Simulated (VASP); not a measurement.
Here is a VASP 6.6.1 calculation.

The input INCAR:

```
SYSTEM = ScCu
PREC = Accurate
ENCUT = 520
EDIFF = 1E-8
ISMEAR = -1
SIGMA = 0.05
LREAL = .False.
LASPH = .True.
NELM = 100
ALGO = Normal
ISIF = 2
LWAVE = .False.
LCHARG = .False.
GGA = PS
LEFG = .True.
NBANDS = 18
```

Contents of KPOINTS:

```
regular mesh
0
Gamma
  11 11 11
  0 0 0
```

File POSCAR:

```
ScCu
1.0
    2.8073667095      0.0000000000      0.0000000000
    0.0000000000      2.8073667095      0.0000000000
    0.0000000000      0.0000000000      2.8073667095
Sc Cu
1 1
Direct
    0.5000000000      0.5000000000      0.5000000000
    0.0000000000      0.0000000000      0.0000000000
```

Potentials or basis: VASP PAW PBE potentials, release 64 (Sc_sv, Cu).

The run is started by

```sh
$ cat potpaw_PBE.64/Sc_sv/POTCAR potpaw_PBE.64/Cu/POTCAR > POTCAR
$ mpirun -np 1 vasp_std > vasp.out
```

(1) What does it give for the band gap on the k mesh?

(2) What does it give for the pressure?

## Answers

(1) zero (bands 11 and 12 overlap by 3.35 eV).

(2) 89.2 GPa.

Caveat: the cell stands under pressure; the PAW data sets were made with another functional, which shifts forces and pressure a little.

Run time: the VASP run behind this (2 atoms in its input) needed 14 s on one MPI rank of Intel Xeon 6975P-C (Granite Rapids). The host was shared with other jobs, which can slow a run.
